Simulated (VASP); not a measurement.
# SbPb (Pm-3m) in VASP: notebook

SbPb is run at these levels: revPBE, r2SCAN; tasks: single point.

All numbers are computed with VASP 6.6.1; they aren't measurements. Logs are shortened: lines on timing, memory, paths and dates and some standing lists are left out, and cuts for length are marked.

### Step 1. The cell of the first run

It takes space group Pm-3m (No. 221, cubic). Conventional cell: a = 3.884 Å, b = 3.884 Å, c = 3.884 Å, α = 90.00°, β = 90.00°, γ = 90.00°. Within 4.4 Å of Pb (site symmetry m-3m) lie 8 Sb at 3.36 Å and 6 Pb at 3.88 Å. Within 4.4 Å of Sb (site symmetry m-3m) lie 8 Pb at 3.36 Å and 6 Sb at 3.88 Å.

### Step 2. Single point, revPBE

INCAR reads:

```
SYSTEM = SbPb
  PREC = Accurate
  ENCUT = 500
  EDIFF = 1E-6
  ISMEAR = 1
  SIGMA = 0.025
  LREAL = .False.
  LASPH = .True.
  NELM = 120
  ALGO = Normal
  ISIF = 2
  LWAVE = .False.
  LCHARG = .False.
  GGA = RE
  NBANDS = 16
  GGA_COMPAT = .False.
```

KPOINTS reads:

```
Automatic mesh
0
Gamma
  5 5 5
  0 0 0
```

POSCAR reads:

```
SbPb
1.0
    3.8838970000      0.0000000000      0.0000000000
    0.0000000000      3.8838970000      0.0000000000
    0.0000000000      0.0000000000      3.8838970000
Pb Sb
1 1
Direct
    0.0000000000      0.0000000000      0.0000000000
    0.5000000000      0.5000000000      0.5000000000
```

Potentials or basis: VASP PAW PBE potentials, release 64 (Pb_d, Sb).

Command:

```console
$ cat potpaw_PBE.64/Pb_d/POTCAR potpaw_PBE.64/Sb/POTCAR > POTCAR
$ mpirun -np 1 vasp_std > vasp.out
```

OUTCAR:

```text
SYSTEM = SbPb
   PREC = Accurate
   ENCUT = 500
   EDIFF = 1E-6
   ISMEAR = 1
   LREAL = .False.
   LASPH = .True.
   NELM = 120
   ISIF = 2
   GGA = RE

 ion  position               nearest neighbor table
   1  0.000  0.000  0.000-   2 3.36   2 3.36   2 3.36   2 3.36   2 3.36   2 3.36   2 3.36   2 3.36

   2  0.500  0.500  0.500-   1 3.36   1 3.36   1 3.36   1 3.36   1 3.36   1 3.36   1 3.36   1 3.36

  LATTYP: Found a simple cubic cell.
 ALAT       =     3.8838970000

  Lattice vectors:

 A1 = (   3.8838970000,   0.0000000000,   0.0000000000)
 A2 = (   0.0000000000,   3.8838970000,   0.0000000000)
 A3 = (   0.0000000000,   0.0000000000,   3.8838970000)

Analysis of symmetry for initial positions (statically):
=====================================================================
 Subroutine PRICEL returns:
 Original cell was already a primitive cell.

 Routine SETGRP: Setting up the symmetry group for a
 simple cubic supercell.

 Subroutine GETGRP returns: Found 48 space group operations
 (whereof 48 operations were pure point group operations)
 out of a pool of 48 trial point group operations.

The static configuration has the point symmetry O_h .

Analysis of symmetry for dynamics (positions and initial velocities):
=====================================================================
 Subroutine PRICEL returns:
 Original cell was already a primitive cell.

 Routine SETGRP: Setting up the symmetry group for a
 simple cubic supercell.

 Subroutine GETGRP returns: Found 48 space group operations
 (whereof 48 operations were pure point group operations)
 out of a pool of 48 trial point group operations.

The dynamic configuration has the point symmetry O_h .

 Subroutine INISYM returns: Found 48 space group operations
 (whereof 48 operations are pure point group operations),
 and found     1 'primitive' translations

----------------------------------------------------------------------------------------

                                     Primitive cell

  volume of cell :      58.5872

  direct lattice vectors                    reciprocal lattice vectors
     3.883897000  0.000000000  0.000000000     0.257473357  0.000000000  0.000000000
     0.000000000  3.883897000  0.000000000     0.000000000  0.257473357  0.000000000
     0.000000000  0.000000000  3.883897000     0.000000000  0.000000000  0.257473357

  length of vectors
     3.883897000  3.883897000  3.883897000     0.257473357  0.257473357  0.257473357

  position of ions in fractional coordinates (direct lattice)
     0.000000000  0.000000000  0.000000000
     0.500000000  0.500000000  0.500000000

  ion indices of the primitive-cell ions
   primitive index   ion index
                 1           1
                 2           2

----------------------------------------------------------------------------------------

 KPOINTS: Automatic mesh

Automatic generation of k-mesh.
 Grid dimensions read from file:
 generate k-points for:    5    5    5

 Generating k-lattice:

  Cartesian coordinates                     Fractional coordinates (reciprocal lattice)
     0.051494671  0.000000000  0.000000000     0.200000000  0.000000000  0.000000000
     0.000000000  0.051494671  0.000000000     0.000000000  0.200000000  0.000000000
     0.000000000  0.000000000  0.051494671     0.000000000  0.000000000  0.200000000

  Length of vectors
     0.051494671  0.051494671  0.051494671

  Shift w.r.t. Gamma in fractional coordinates (k-lattice)
     0.000000000  0.000000000  0.000000000

 Subroutine IBZKPT returns following result:
 ===========================================

 Found     10 irreducible k-points:

 Following reciprocal coordinates:
            Coordinates               Weight
  0.000000  0.000000  0.000000      1.000000
  0.200000  0.000000  0.000000      6.000000
  0.400000  0.000000  0.000000      6.000000
  0.200000  0.200000  0.000000     12.000000
  0.400000  0.200000  0.000000     24.000000
  0.400000  0.400000  0.000000     12.000000
  0.200000  0.200000  0.200000      8.000000
  0.400000  0.200000  0.200000     24.000000
  0.400000  0.400000  0.200000     24.000000
  0.400000  0.400000  0.400000      8.000000
   k-points           NKPTS =     10   k-points in BZ     NKDIM =     10   number of bands    NBANDS=     16
   number of dos      NEDOS =    301   number of ions     NIONS =      2
   total plane-waves  NPLWV =  21952
   dimension x,y,z NGX =    28 NGY =   28 NGZ =   28
   dimension x,y,z NGXF=    56 NGYF=   56 NGZF=   56
   ions per type =               1   1
   NGX,Y,Z   is equivalent  to a cutoff of  11.99, 11.99, 11.99 a.u.
   NGXF,Y,Z  is equivalent  to a cutoff of  23.97, 23.97, 23.97 a.u.
 SYSTEM =  SbPb
   PREC   = accura    normal or accurate (medium, high low for compatibility)
   ISTART =      0    job   : 0-new  1-cont  2-samecut
   ICHARG =      2    charge: 1-file 2-atom 10-const
   ISPIN  =      1    spin polarized calculation?
   LNONCOLLINEAR =      F non collinear calculations
   LSORBIT =      F    spin-orbit coupling
   LASPH  =      T    aspherical Exc in radial PAW
   ENCUT  =  500.0 eV  36.75 Ry    6.06 a.u.   7.08  7.08  7.08*2*pi/ulx,y,z
   NELM   =    120;   NELMIN=  2; NELMDL= -5     # of ELM steps
   EDIFF  = 0.1E-05   stopping-criterion for ELM
   LREAL  =      F    real-space projection
   EDIFFG = 0.1E-04   stopping-criterion for IOM
   NSW    =      0    number of steps for IOM
   IBRION =     -1    ionic relax: 0-MD 1-quasi-New 2-CG
   NFREE  =      0    steps in history (QN), initial steepest desc. (CG)
   ISIF   =      2    stress and relaxation
   ISYM   =      2    0-nonsym 1-usesym 2-fastsym
   POTIM  = 0.5000    time-step for ionic-motion
   TEBEG  =    0.0;   TEEND  =   0.0 temperature during run
   PSTRESS=    0.0 pullay stress
   NELECT =      19.0000    total number of electrons
   NUPDOWN=      -1.0000    fix difference up-down
   EMIN   =  10.00;   EMAX   =-10.00  energy-range for DOS
   EFERMI =   0.00;   METHOD = LEGACY
   ISMEAR =     1;   SIGMA  =   0.03  broadening in eV -4-tet -1-fermi 0-gaus
   EFERMI_NEDOS =   21; number of points for ismear=-14 and -15
   IALGO  =     38    algorithm
   IMIX   =      4    mixing-type and parameters
     AMIX     =   0.40;   BMIX     =  1.00
     AMIX_MAG =   1.60;   BMIX_MAG =  1.00
  volume/ion in A,a.u.               =      29.29       197.68
  Fermi-wavevector in a.u.,A,eV,Ry     =   1.124756  2.125481 17.212405  1.265076
  Thomas-Fermi vector in A             =   2.261430
   LORBIT       =      0    0 simple, 1 ext, 2 COOP (PROOUT), +10 PAW based schemes
   GGA     = RE    functional components
   LHFCALC =     F    Hartree Fock is set to
   AEXX    =    0.0000 exact exchange contribution
   IVDW    =     0    specifies the selected vdW correction
   LEPSILON=     F    determine dielectric tensor
   LRPA    =     F    only Hartree local field effects (RPA)
 non-spin polarized calculation
 Methfessel and Paxton  Order N= 1 SIGMA  =   0.03
  energy-cutoff  :      500.00
  volume of cell :       58.59
 maximum number of plane-waves:      1504
   NGX = 15   NGY = 15   NGZ = 15

 number of electron      18.9999992 magnetization

 Free energy of the ion-electron system (eV)
  ---------------------------------------------------
  ext. energy  EPLUGINS =         0.00000000
  ---------------------------------------------------
  free energy    TOTEN  =        -6.88176459 eV

  energy without entropy =       -6.88051684  energy(sigma->0) =       -6.88134867

 E-fermi :   7.2691     XC(G=0): -10.0428

 val. band max:        7.2582113210   @ k =   0.2000   0.2000   0.0000
 cond. band min:       7.2699726055   @ k =   0.4000   0.4000   0.4000
 fundamental gap:      0.0117612845
 Fermi energy:         7.2690760521

 k-point     1 :       0.0000    0.0000    0.0000
  band No.  band energies     occupation
      1      -9.5394      2.00000
      2      -9.5394      2.00000
      3      -9.4363      2.00000
      4      -9.4363      2.00000
      5      -9.4363      2.00000
      6      -4.4673      2.00000
[... 8 lines left out ...]
     15      14.1608      0.00000
     16      19.0453      0.00000

 k-point     2 :       0.2000    0.0000    0.0000
  band No.  band energies     occupation
      1      -9.5376      2.00000
      2      -9.5065      2.00000
      3      -9.4492      2.00000
      4      -9.4492      2.00000
      5      -9.4355      2.00000
      6      -4.0658      2.00000
[... 8 lines left out ...]
     15      13.7029      0.00000
     16      16.7910      0.00000

 k-point     3 :       0.4000    0.0000    0.0000
  band No.  band energies     occupation
      1      -9.5346      2.00000
      2      -9.4701      2.00000
      3      -9.4701      2.00000
      4      -9.4537      2.00000
      5      -9.4342      2.00000
      6      -2.8849      2.00000
[... 8 lines left out ...]
     15      14.6798      0.00000
     16      18.0378      0.00000

 k-point     4 :       0.2000    0.2000    0.0000
  band No.  band energies     occupation
      1      -9.5206      2.00000
      2      -9.4879      2.00000
      3      -9.4657      2.00000
      4      -9.4492      2.00000
      5      -9.4462      2.00000
      6      -3.6660      2.00000
[... 8 lines left out ...]
     15      14.4884      0.00000
     16      16.2260      0.00000

 k-point     5 :       0.4000    0.2000    0.0000
  band No.  band energies     occupation
      1      -9.5127      2.00000
      2      -9.4920      2.00000
      3      -9.4674      2.00000
      4      -9.4452      2.00000
      5      -9.4385      2.00000
      6      -2.5046      2.00000
[... 8 lines left out ...]
     15      16.2682      0.00000
     16      16.8774      0.00000

 k-point     6 :       0.4000    0.4000    0.0000
  band No.  band energies     occupation
      1      -9.5266      2.00000
      2      -9.4917      2.00000
      3      -9.4635      2.00000
      4      -9.4623      2.00000
      5      -9.3995      2.00000
      6      -1.4854      2.00000
[... 8 lines left out ...]
     15      15.5817      0.00000
     16      15.7349      0.00000

 k-point     7 :       0.2000    0.2000    0.2000
  band No.  band energies     occupation
      1      -9.4864      2.00000
      2      -9.4864      2.00000
      3      -9.4677      2.00000
      4      -9.4605      2.00000
      5      -9.4605      2.00000
      6      -3.2715      2.00000
[... 8 lines left out ...]
     15      14.6391      0.00000
     16      17.7932      0.00000

 k-point     8 :       0.4000    0.2000    0.2000
  band No.  band energies     occupation
      1      -9.4912      2.00000
      2      -9.4852      2.00000
      3      -9.4822      2.00000
      4      -9.4588      2.00000
      5      -9.4305      2.00000
      6      -2.1409      2.00000
[... 8 lines left out ...]
     15      16.0245      0.00000
     16      16.4271      0.00000

 k-point     9 :       0.4000    0.4000    0.2000
  band No.  band energies     occupation
      1      -9.5198      2.00000
      2      -9.4811      2.00000
      3      -9.4796      2.00000
      4      -9.4555      2.00000
      5      -9.3985      2.00000
      6      -1.1911      2.00000
[... 8 lines left out ...]
     15      17.3888      0.00000
     16      18.2143      0.00000

 k-point    10 :       0.4000    0.4000    0.4000
  band No.  band energies     occupation
      1      -9.5110      2.00000
      2      -9.5071      2.00000
      3      -9.5071      2.00000
      4      -9.3970      2.00000
      5      -9.3970      2.00000
      6      -0.5359      2.00000
[... 8 lines left out ...]
     15      20.4155      0.00000
     16      20.4155      0.00000

------------------------ aborting loop because EDIFF is reached ----------------------------------------

  FORCE on cell =-STRESS in cart. coord.  units (eV):
  Direction    XX          YY          ZZ          XY          YZ          ZX
  --------------------------------------------------------------------------------------
  -------------------------------------------------------------------------------------
  Total        0.8723883      0.8723883      0.8723883     -0.0000000     -0.0000000      0.0000000
  in kB       23.8570808     23.8570808     23.8570808     -0.0000000     -0.0000000      0.0000000
  external PRESSURE =      23.8570808 kB  Pullay stress =       0.0000000 kB

 VOLUME and BASIS-vectors are now :
 -----------------------------------------------------------------------------
  energy-cutoff  :      500.00
  volume of cell :       58.59
      direct lattice vectors                 reciprocal lattice vectors
     3.883897000  0.000000000  0.000000000     0.257473357  0.000000000  0.000000000
     0.000000000  3.883897000  0.000000000     0.000000000  0.257473357  0.000000000
     0.000000000  0.000000000  3.883897000     0.000000000  0.000000000  0.257473357

 POSITION                                       TOTAL-FORCE (eV/Angst)
 -----------------------------------------------------------------------------------
      0.00000      0.00000      0.00000         0.000000      0.000000      0.000000
      1.94195      1.94195      1.94195         0.000000      0.000000      0.000000
 -----------------------------------------------------------------------------------
    total drift:                               -0.000000      0.000000     -0.000000

  FREE ENERGIE OF THE ION-ELECTRON SYSTEM (eV)
  ---------------------------------------------------
  free  energy   TOTEN  =        -6.8817645873 eV

  energy  without entropy=       -6.8805168423  energy(sigma->0) =       -6.88134867
```

Wall time 11 s (1 thread of Intel Xeon 8259CL, shared host); peak memory 0.16 GiB.

Results:

* Free energy: -6.8818 eV
* Pressure: 2.4 GPa
* Band gap on the k mesh: zero (an odd number of electrons rules out a gap without spin polarisation)

Caveat: the PAW data sets were made with another functional, which shifts forces and pressure a little; spin-orbit coupling is left out, which moves the levels of the heavy elements; an odd number of electrons without spin polarisation forces a metal; a magnetic or distorted state may lie lower.

### Step 3. Single point, r2SCAN

POSCAR is that of step 2.

INCAR.step1 reads:

```
PREC = Accurate
ENCUT = 550
ISMEAR = -1
SIGMA = 0.1
LREAL = False
LASPH = True
NELM = 120
NBANDS = 16
GGA = PE
ALGO = Normal
EDIFF = 1E-5
LWAVE = True
LCHARG = False
GGA_COMPAT = False
```

INCAR.step2 reads:

```
PREC = Accurate
ENCUT = 550
EDIFF = 1E-6
ISMEAR = -1
SIGMA = 0.1
LREAL = False
LASPH = True
NELM = 120
ALGO = Normal
ISIF = 2
LWAVE = False
LCHARG = False
METAGGA = R2SCAN
LMIXTAU = True
NBANDS = 16
ISTART = 1
GGA_COMPAT = False
```

KPOINTS reads:

```
regular mesh
0
Gamma
  5 5 5
```

Potentials or basis: VASP PAW PBE potentials, release 64 (Pb_d, Sb).

Command:

```console
$ cat potpaw_PBE.64/Pb_d/POTCAR potpaw_PBE.64/Sb/POTCAR > POTCAR
$ cp INCAR.step1 INCAR
$ mpirun -np 1 vasp_std > vasp.out
$ cp INCAR.step2 INCAR
$ mpirun -np 1 vasp_std > vasp.out
```

Wall time 50 s (1 thread of Intel Xeon 8259CL, shared host); peak memory 0.17 GiB.

It converged, with:

```yaml
Free_energy: -81.7730 eV
Pressure: 0.5 GPa
Band_gap_on_the_k_mesh: zero (an odd number of electrons rules out a gap without spin polarisation)
```

Levels at points of the mesh, in eV from the Fermi level:
```tsv
k point	band 6	band 7	band 8	band 9	band 10	band 11	band 12	band 13
(0.00, 0.00, 0.00)	-12.37	-5.25	-1.08	-1.08	-1.08	4.49	4.49	7.11
```

Caveat: the PAW data sets were made with another functional, which shifts forces and pressure a little; spin-orbit coupling is left out, which moves the levels of the heavy elements; an odd number of electrons without spin polarisation forces a metal; a magnetic or distorted state may lie lower.

The gap in the log of VASP goes by the Fermi energy; the results here count the filled bands.